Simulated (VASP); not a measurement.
# KLiF2 (alpha-NaFeO2 type (invented)) (R-3m) in VASP: notebook

KLiF2 (alpha-NaFeO2 type (invented)) is run at these levels: LDA; tasks: single point, relaxation of shape and atoms at fixed volume.

All numbers are computed with VASP 6.6.1; they aren't measurements. Logs are shortened: lines on timing, memory, paths and dates and some standing lists are left out, and cuts for length are marked.

**1. The cell of the first run**

The structure is trigonal, space group R-3m (No. 166). The conventional cell has a = 2.953 Å, b = 2.953 Å, c = 16.091 Å, α = 90.00°, β = 90.00°, γ = 120.00°. Within 2.6 Å of Li (site symmetry -3m) lie 6 F at 1.97 Å. Within 3.2 Å of K (site symmetry -3m) lie 6 F at 2.40 Å and 6 K at 2.95 Å and 6 Li at 3.18 Å. F (site symmetry 3m) has 3 Li at 1.97 Å and 3 K at 2.40 Å within 2.6 Å.

**2. Single point, LDA (volume scaled by 0.85, then relaxed in part)**

The input, INCAR:

```
SYSTEM = KLiF2
PREC = Accurate
ENCUT = 520
EDIFF = 1E-6
ISMEAR = 0
SIGMA = 0.02
LREAL = .FALSE.
LASPH = .TRUE.
NELM = 60
ALGO = Normal
ISIF = 2
LWAVE = .FALSE.
LCHARG = .FALSE.
NBANDS = 21
```

The input, KPOINTS:

```
regular mesh
0
G
  9 9 9
  0 0 0
```

The input, POSCAR:

```
KLiF2
1.0
    1.4767445963      0.8525988902      5.3637729698
   -1.4767445963      0.8525988902      5.3637729698
    0.0000000000     -1.7051977804      5.3637729698
Li K F
1 1 2
Direct
    1.0000000000      0.0000000000      0.0000000000
    0.5000000000      0.5000000000      0.5000000000
    0.2714808691      0.2714808691      0.2714808691
    0.7285191309      0.7285191309      0.7285191309
```

Potentials or basis: VASP PAW LDA potentials, release 64 (Li_sv, K_sv, F).

The run is started by

```bash
> cat potpaw_LDA.64/Li_sv/POTCAR potpaw_LDA.64/K_sv/POTCAR potpaw_LDA.64/F/POTCAR > POTCAR
> mpirun -np 1 vasp_std > vasp.out
```

OUTCAR:

```text
SYSTEM = KLiF2
   PREC = Accurate
   ENCUT = 520
   EDIFF = 1E-6
   ISMEAR = 0
   LREAL = .FALSE.
   LASPH = .TRUE.
   NELM = 60
   ISIF = 2

 ion  position               nearest neighbor table
   1  0.000  0.000  0.000-   4 1.97   4 1.97   3 1.97   3 1.97   4 1.97   3 1.97   2 3.18   2 3.18
                             2 3.18   2 3.18   2 3.18   2 3.18
   2  0.500  0.500  0.500-   3 2.40   3 2.40   4 2.40   4 2.40   3 2.40   4 2.40   1 3.18   1 3.18
                             1 3.18   1 3.18   1 3.18   1 3.18
   3  0.271  0.271  0.271-   1 1.97   1 1.97   1 1.97   2 2.40   2 2.40   2 2.40
   4  0.729  0.729  0.729-   1 1.97   1 1.97   1 1.97   2 2.40   2 2.40   2 2.40

  LATTYP: Found a trigonal (rhomboedric) cell.
 ALAT       =     5.6282999158
 COS(alpha) =     0.8623151001

  Lattice vectors:

 A1 = (   1.4767445963,   0.8525988902,   5.3637729698)
 A2 = (  -1.4767445963,   0.8525988902,   5.3637729698)
 A3 = (   0.0000000000,  -1.7051977804,   5.3637729698)

Analysis of symmetry for initial positions (statically):
=====================================================================
 Subroutine PRICEL returns:
 Original cell was already a primitive cell.

 Routine SETGRP: Setting up the symmetry group for a
 trigonal (rhombohedral) supercell.

 Subroutine GETGRP returns: Found 12 space group operations
 (whereof 12 operations were pure point group operations)
 out of a pool of 12 trial point group operations.

The static configuration has the point symmetry D_3d.

Analysis of symmetry for dynamics (positions and initial velocities):
=====================================================================
 Subroutine PRICEL returns:
 Original cell was already a primitive cell.

 Routine SETGRP: Setting up the symmetry group for a
 trigonal (rhombohedral) supercell.

 Subroutine GETGRP returns: Found 12 space group operations
 (whereof 12 operations were pure point group operations)
 out of a pool of 12 trial point group operations.

The dynamic configuration has the point symmetry D_3d.

 Subroutine INISYM returns: Found 12 space group operations
 (whereof 12 operations are pure point group operations),
 and found     1 'primitive' translations

----------------------------------------------------------------------------------------

                                     Primitive cell

  volume of cell :      40.5202

  direct lattice vectors                    reciprocal lattice vectors
     1.476744596  0.852598890  5.363772970     0.338582583  0.195480745  0.062145310
    -1.476744596  0.852598890  5.363772970    -0.338582583  0.195480745  0.062145310
     0.000000000 -1.705197780  5.363772970     0.000000000 -0.390961491  0.062145310

  length of vectors
     5.628299916  5.628299916  5.628299916     0.395869836  0.395869836  0.395869836

  position of ions in fractional coordinates (direct lattice)
     0.000000000  0.000000000  0.000000000
     0.500000000  0.500000000  0.500000000
     0.271480869  0.271480869  0.271480869
     0.728519131  0.728519131  0.728519131

  ion indices of the primitive-cell ions
   primitive index   ion index
                 1           1
                 2           2
                 3           3
                 4           4

----------------------------------------------------------------------------------------

 KPOINTS: regular mesh

Automatic generation of k-mesh.
 Grid dimensions read from file:
 generate k-points for:    9    9    9

 Generating k-lattice:

  Cartesian coordinates                     Fractional coordinates (reciprocal lattice)
     0.037620287  0.021720083  0.006905034     0.111111111  0.000000000  0.000000000
    -0.037620287  0.021720083  0.006905034     0.000000000  0.111111111  0.000000000
     0.000000000 -0.043440166  0.006905034     0.000000000  0.000000000  0.111111111

  Length of vectors
     0.043985537  0.043985537  0.043985537

  Shift w.r.t. Gamma in fractional coordinates (k-lattice)
     0.000000000  0.000000000  0.000000000

 Subroutine IBZKPT returns following result:
 ===========================================

 Found     85 irreducible k-points:

 Following reciprocal coordinates:
            Coordinates               Weight
  0.000000  0.000000  0.000000      1.000000
  0.111111  0.000000  0.000000      6.000000
  0.222222  0.000000  0.000000      6.000000
  0.333333  0.000000  0.000000      6.000000
  0.444444  0.000000  0.000000      6.000000
  0.111111  0.111111  0.000000      6.000000
[... 16 lines left out ...]
 -0.333333  0.333333  0.000000      6.000000
  0.444444  0.444444  0.000000      6.000000
 [... further k-points ...]
   k-points           NKPTS =     85   k-points in BZ     NKDIM =     85   number of bands    NBANDS=     21
   number of dos      NEDOS =    301   number of ions     NIONS =      4
   total plane-waves  NPLWV =  74088
   dimension x,y,z NGX =    42 NGY =   42 NGZ =   42
   dimension x,y,z NGXF=    84 NGYF=   84 NGZF=   84
   ions per type =               1   1   2
   NGX,Y,Z   is equivalent  to a cutoff of  12.41, 12.41, 12.41 a.u.
   NGXF,Y,Z  is equivalent  to a cutoff of  24.81, 24.81, 24.81 a.u.
 SYSTEM =  KLiF2
   PREC   = accura    normal or accurate (medium, high low for compatibility)
   ISTART =      0    job   : 0-new  1-cont  2-samecut
   ICHARG =      2    charge: 1-file 2-atom 10-const
   ISPIN  =      1    spin polarized calculation?
   LNONCOLLINEAR =      F non collinear calculations
   LSORBIT =      F    spin-orbit coupling
   LASPH  =      T    aspherical Exc in radial PAW
   ENCUT  =  520.0 eV  38.22 Ry    6.18 a.u.  10.46 10.46 10.46*2*pi/ulx,y,z
   NELM   =     60;   NELMIN=  2; NELMDL= -5     # of ELM steps
   EDIFF  = 0.1E-05   stopping-criterion for ELM
   LREAL  =      F    real-space projection
   EDIFFG = 0.1E-04   stopping-criterion for IOM
   NSW    =      0    number of steps for IOM
   IBRION =     -1    ionic relax: 0-MD 1-quasi-New 2-CG
   NFREE  =      0    steps in history (QN), initial steepest desc. (CG)
   ISIF   =      2    stress and relaxation
   ISYM   =      2    0-nonsym 1-usesym 2-fastsym
   POTIM  = 0.5000    time-step for ionic-motion
   TEBEG  =    0.0;   TEEND  =   0.0 temperature during run
   PSTRESS=    0.0 pullay stress
   NELECT =      26.0000    total number of electrons
[... 15 lines left out ...]
   AEXX    =    0.0000 exact exchange contribution
   IVDW    =     0    specifies the selected vdW correction
   LEPSILON=     F    determine dielectric tensor
   LRPA    =     F    only Hartree local field effects (RPA)
 non-spin polarized calculation
 Gauss-broadening in eV      SIGMA  =   0.02
  energy-cutoff  :      520.00
  volume of cell :       40.52
 maximum number of plane-waves:      1124
 NGX is ok and might be reduce to    42
   NGX = 21   NGY = 21   NGZ = 21

 number of electron      25.9999993 magnetization

 Free energy of the ion-electron system (eV)
  ---------------------------------------------------
  ext. energy  EPLUGINS =         0.00000000
  ---------------------------------------------------
  free energy    TOTEN  =       -18.72230942 eV

  energy without entropy =      -18.72230942  energy(sigma->0) =      -18.72230942

 E-fermi :  -0.4874     XC(G=0): -11.1681

 val. band max:       -0.6667302303   @ k =   0.0000   0.0000   0.0000
 cond. band min:       6.5718776021   @ k =  -0.4444  -0.4444   0.1111
 fundamental gap:      7.2386078324
 Fermi energy:        -0.4873803242

 k-point     1 :       0.0000    0.0000    0.0000
  band No.  band energies     occupation
      1     -40.2608      2.00000
      2     -27.3094      2.00000
      3     -20.1419      2.00000
      4     -20.0584      2.00000
      5     -10.3569      2.00000
      6      -9.5746      2.00000
[... 13 lines left out ...]
     20      13.9081      0.00000
     21      17.7236      0.00000

 k-point     2 :       0.1111    0.0000    0.0000
  band No.  band energies     occupation
      1     -40.2566      2.00000
      2     -27.2356      2.00000
      3     -20.1446      2.00000
      4     -20.0023      2.00000
      5     -10.3656      2.00000
      6      -9.9171      2.00000
[... 13 lines left out ...]
     20      13.8590      0.00000
     21      17.2797      0.00000

 k-point     3 :       0.2222    0.0000    0.0000
  band No.  band energies     occupation
      1     -40.2459      2.00000
      2     -27.0414      2.00000
      3     -20.1158      2.00000
      4     -19.9000      2.00000
      5     -10.7149      2.00000
      6     -10.3703      2.00000
[... 13 lines left out ...]
     20      14.0430      0.00000
     21      16.4939      0.00000

 k-point     4 :       0.3333    0.0000    0.0000
  band No.  band energies     occupation
      1     -40.2336      2.00000
      2     -26.8058      2.00000
      3     -20.0479      2.00000
      4     -19.8303      2.00000
      5     -11.4912      2.00000
      6     -10.3924      2.00000
[... 13 lines left out ...]
     20      14.9894      0.00000
     21      16.1158      0.00000

 k-point     5 :       0.4444    0.0000    0.0000
  band No.  band energies     occupation
      1     -40.2256      2.00000
      2     -26.6422      2.00000
      3     -19.9659      2.00000
      4     -19.8326      2.00000
      5     -11.9502      2.00000
      6     -10.3995      2.00000
[... 13 lines left out ...]
     20      15.8960      0.00000
     21      16.3657      0.00000

 k-point     6 :       0.1111    0.1111    0.0000
  band No.  band energies     occupation
      1     -40.2566      2.00000
      2     -27.2355      2.00000
      3     -20.1783      2.00000
      4     -19.9679      2.00000
      5     -10.3662      2.00000
      6      -9.9182      2.00000
[... 13 lines left out ...]
     20      13.8187      0.00000
     21      17.4155      0.00000

 k-point     7 :       0.2222    0.1111   -0.0000
  band No.  band energies     occupation
      1     -40.2491      2.00000
      2     -27.1012      2.00000
      3     -20.1641      2.00000
      4     -19.8895      2.00000
      5     -10.4453      2.00000
      6     -10.3805      2.00000
[... 13 lines left out ...]
     20      13.8504      0.00000
     21      16.9795      0.00000
[... 291 lines left out ...]
      1     -40.2336      2.00000
      2     -26.8049      2.00000
      3     -20.1273      2.00000
      4     -19.7493      2.00000
      5     -11.5157      2.00000
      6     -10.3703      2.00000
[... 13 lines left out ...]
     20      14.1208      0.00000
     21      17.1478      0.00000

 k-point    21 :       0.4444    0.3333    0.0000
  band No.  band energies     occupation
      1     -40.2275      2.00000
      2     -26.6814      2.00000
      3     -20.0731      2.00000
      4     -19.7387      2.00000
      5     -11.7553      2.00000
      6     -10.3897      2.00000
[... 13 lines left out ...]
     20      15.3785      0.00000
     21      17.1968      0.00000

 k-point    22 :      -0.4444    0.3333    0.0000
  band No.  band energies     occupation
      1     -40.2221      2.00000
      2     -26.5712      2.00000
      3     -19.9729      2.00000
      4     -19.7810      2.00000
      5     -11.7187      2.00000
      6     -10.8589      2.00000
[... 13 lines left out ...]
     20      15.9775      0.00000
     21      16.6605      0.00000

 k-point    23 :      -0.3333    0.3333    0.0000
  band No.  band energies     occupation
      1     -40.2200      2.00000
      2     -26.5274      2.00000
      3     -19.8644      2.00000
      4     -19.8643      2.00000
      5     -11.3896      2.00000
      6     -11.3892      2.00000
[... 13 lines left out ...]
     20      16.0787      0.00000
     21      16.5922      0.00000

 k-point    24 :       0.4444    0.4444    0.0000
  band No.  band energies     occupation
      1     -40.2255      2.00000
      2     -26.6409      2.00000
      3     -20.0823      2.00000
      4     -19.7135      2.00000
      5     -11.9982      2.00000
      6     -10.3564      2.00000
[... 13 lines left out ...]
     20      15.8251      0.00000
     21      17.1990      0.00000

 [... further k-points ...]
[... 5 lines left out ...]
  --------------------------------------------------------------------------------------
  -------------------------------------------------------------------------------------
  Total        3.2511480      3.2511480      3.3338630      0.0000000     -0.0000000      0.0000000
  in kB      128.5510227    128.5510227    131.8215885      0.0000000     -0.0000000      0.0000000
  external PRESSURE =     129.6412113 kB  Pullay stress =       0.0000000 kB

 VOLUME and BASIS-vectors are now :
 -----------------------------------------------------------------------------
  energy-cutoff  :      520.00
  volume of cell :       40.52
      direct lattice vectors                 reciprocal lattice vectors
     1.476744596  0.852598890  5.363772970     0.338582583  0.195480745  0.062145310
    -1.476744596  0.852598890  5.363772970    -0.338582583  0.195480745  0.062145310
     0.000000000 -1.705197780  5.363772970     0.000000000 -0.390961491  0.062145310

 POSITION                                       TOTAL-FORCE (eV/Angst)
 -----------------------------------------------------------------------------------
      0.00000      0.00000      0.00000        -0.000000     -0.000000      0.000000
      0.00000      0.00000      8.04566         0.000000      0.000000      0.000000
      0.00000      0.00000      4.36849         0.000000      0.000000      0.071720
      0.00000      0.00000     11.72283         0.000000      0.000000     -0.071720
 -----------------------------------------------------------------------------------
    total drift:                               -0.000000     -0.000000      0.000000

  FREE ENERGIE OF THE ION-ELECTRON SYSTEM (eV)
  ---------------------------------------------------
  free  energy   TOTEN  =       -18.7223094180 eV

  energy  without entropy=      -18.7223094180  energy(sigma->0) =      -18.72230942
```

Run time: 3.1 min. Hardware: 1 thread of AMD EPYC 9R45 (Zen 5), shared host; peak memory 0.22 GiB.

What came out:

```
Free energy            : -18.7223 eV
Largest force          : 0.072 eV/Å
Band gap on the k mesh : 7.24 eV, indirect (least direct gap 7.39 eV)
```

Forces on the atoms (eV/Å):
```
Li   0.000  0.000  0.000
K    0.000  0.000  0.000
F    0.000  0.000  0.072
F    0.000  0.000 -0.072
```

Levels at points of the mesh, in eV from the valence-band top:
| k point | band 10 | band 11 | band 12 | band 13 | band 14 | band 15 | band 16 | band 17 |
| --- | --- | --- | --- | --- | --- | --- | --- | --- |
| (0.00, 0.00, 0.00) | -0.69 | -0.27 | -0.27 | 0.00 | 7.39 | 9.53 | 11.05 | 11.27 |

Caveat: the cell differs from its parent crystal (volume scaled by 0.85, then relaxed in part); the cutoff is under 1.25 times the usual one of these potentials, so pressure, stress and relaxed cells hold a basis-set (Pulay) error.

**3. Single point, LDA**

This run uses another cell than the first one, of 11.56 Å³/atom, 1.141 times its volume.

The input, INCAR:

```
PREC     = Accurate       # precision mode
ENCUT    = 520            # plane-wave cutoff, eV
EDIFF    = 1E-6           # SCF threshold, eV
ISMEAR   = 0              # smearing method
SIGMA    = 0.01           # smearing width, eV
LREAL    = F              # projectors in reciprocal space
LASPH    = T              # aspherical terms in the spheres
NELM     = 100            # most SCF steps
ALGO     = Normal         # electronic algorithm
ISIF     = 2              # what is computed and relaxed
LWAVE    = F              # write WAVECAR
LCHARG   = F              # write CHGCAR
NBANDS   = 21             # bands
```

The input, KPOINTS:

```
Automatic mesh
0
Gamma
  9 9 9
```

The input, POSCAR:

```
KLiF2
1.0
    1.5625476479      0.9021373051      5.4672311729
   -1.5625476479      0.9021373051      5.4672311729
    0.0000000000     -1.8042746103      5.4672311729
Li K F
1 1 2
Direct
    1.0000000000      0.0000000000      0.0000000000
    0.5000000000      0.5000000000      0.5000000000
    0.2697868342      0.2697868342      0.2697868342
    0.7302131658      0.7302131658      0.7302131658
```

Potentials or basis: VASP PAW LDA potentials, release 64 (Li_sv, K_sv, F).

The run is started by

```bash
> cat potpaw_LDA.64/Li_sv/POTCAR potpaw_LDA.64/K_sv/POTCAR potpaw_LDA.64/F/POTCAR > POTCAR
> mpirun -np 1 vasp_std > vasp.out
```

It took 5.1 min on 1 thread of AMD EPYC 9R45 (Zen 5), shared host; peak memory 0.25 GiB.

It converged, with:

```yaml
Free_energy: -18.9753 eV
Largest_force: 0.051 eV/Å
Band_gap_on_the_k_mesh: 6.90 eV, direct
```

Forces in eV/Å, atoms in the order of the input:
```
Li   0.000  0.000  0.000
K    0.000  0.000  0.000
F    0.000  0.000  0.051
F    0.000  0.000 -0.051
```

Levels at points of the mesh, in eV from the valence-band top:
| k point | band 11 | band 12 | band 13 | band 14 | band 15 | band 16 |
| --- | --- | --- | --- | --- | --- | --- |
| (0.00, 0.00, 0.00) | -0.21 | -0.21 | 0.00 | 6.90 | 9.19 | 10.34 |

Caveat: the cutoff is under 1.25 times the usual one of these potentials, so pressure, stress and relaxed cells hold a basis-set (Pulay) error.

**4. Relaxation of shape and atoms at fixed volume, LDA (volume scaled by 0.85)**

The input, INCAR:

```
SYSTEM = KLiF2
  ALGO = Normal
  EDIFF = 1E-6
  EDIFFG = -0.001
  ENCUT = 600
  GGA = CA
  IBRION = 2
  ISIF = 4
  ISMEAR = 0
  LASPH = .True.
  LCHARG = .False.
  LREAL = .False.
  LWAVE = .False.
  NELM = 100
  NSW = 80
  PREC = Accurate
  SIGMA = 0.02
```

The input, KPOINTS:

```
k-points
0
Gamma
  9 9 9
  0 0 0
```

The input, POSCAR:

```
KLiF2
1.0
    1.4988855633      0.8653819835      5.2064801239
   -1.4988855633      0.8653819835      5.2064801239
    0.0000000000     -1.7307639669      5.2064801239
Li K F
1 1 2
Direct
    1.0000000000      0.0000000000      0.0000000000
    0.5000000000      0.5000000000      0.5000000000
    0.2693214086      0.2693214086      0.2693214086
    0.7306785914      0.7306785914      0.7306785914
```

The run is started by

```bash
> cat potpaw_LDA.64/Li_sv/POTCAR potpaw_LDA.64/K_sv/POTCAR potpaw_LDA.64/F/POTCAR > POTCAR
> mpirun -np 1 vasp_std > vasp.out
```

It took 17 min on 1 thread of AMD EPYC 9R45 (Zen 5), shared host; peak memory 0.28 GiB.

It converged, with:

```yaml
Free_energy: -18.7273 eV
Energy_gained_by_relaxing: 11.4 meV/atom
Ionic_steps: 9
Pressure_after_relaxing: 12.6 GPa
Band_gap_on_the_k_mesh: 7.19 eV, indirect (least direct gap 7.34 eV)
```

The path:
| step | energy change (eV) | largest force (eV/Å) | pressure (GPa) | volume (Å³) |
| --- | --- | --- | --- | --- |
| 1 | 0.0000 | 0.6198 | 14.89 | 40.52 |
| 2 | -0.0352 | 0.1917 | 13.62 | 40.52 |
| 3 | -0.0415 | 0.0711 | 12.89 | 40.52 |
| 4 | -0.0415 | 0.0858 | 12.88 | 40.52 |
| 5 | -0.0438 | 0.0665 | 12.77 | 40.52 |
| 6 | -0.0457 | 0.0231 | 12.51 | 40.52 |
| 7 | -0.0457 | 0.0258 | 12.54 | 40.52 |
| 8 | -0.0458 | 0.0013 | 12.61 | 40.52 |
| 9 | -0.0458 | 0.0000 | 12.60 | 40.52 |

Final structure:
```
CELL_PARAMETERS angstrom
1.47567 0.85198 5.37161
-1.47567 0.85198 5.37161
0.00000 -1.70395 5.37161
ATOMIC_POSITIONS crystal
Li 0.00000 0.00000 0.00000
K 0.50000 0.50000 0.50000
F 0.27180 0.27180 0.27180
F 0.72820 0.72820 0.72820
```

Levels at points of the mesh, in eV from the valence-band top:
```csv
k point,band 10,band 11,band 12,band 13,band 14,band 15,band 16,band 17
"(0.00, 0.00, 0.00)",-0.68,-0.27,-0.27,0.00,7.34,9.52,11.05,11.23
```

Caveat: the cell differs from its parent crystal (volume scaled by 0.85); the cutoff is under 1.25 times the usual one of these potentials, so pressure, stress and relaxed cells hold a basis-set (Pulay) error. A k mesh can miss the band edges.

**5. Overview**

```tsv
task	cell	cutoff (eV)	smearing	gap on the mesh (eV)	largest force (eV/Å)
single point	a = 5.628 Å, angles 30.4°, 4 atoms	520	gaussian 0.02 eV	7.24	0.07
single point	a = 5.757 Å, angles 31.5°, 4 atoms	520	gaussian 0.01 eV	6.90	0.05
relaxation of shape and atoms at fixed volume	relaxed from a = 5.487 Å, angles 31.7°, 4 atoms	600	gaussian 0.02 eV	7.19	-
```

Alike in all rows: level LDA; potentials or basis VASP PAW LDA potentials, release 64 (Li_sv, K_sv, F); no spin polarisation; k mesh 9 × 9 × 9.

Caveats: the cutoff is under 1.25 times the usual one of these potentials, so pressure, stress and relaxed cells hold a basis-set (Pulay) error.

Total energies depend on the potentials used, so only differences within one code and one set of settings carry meaning.
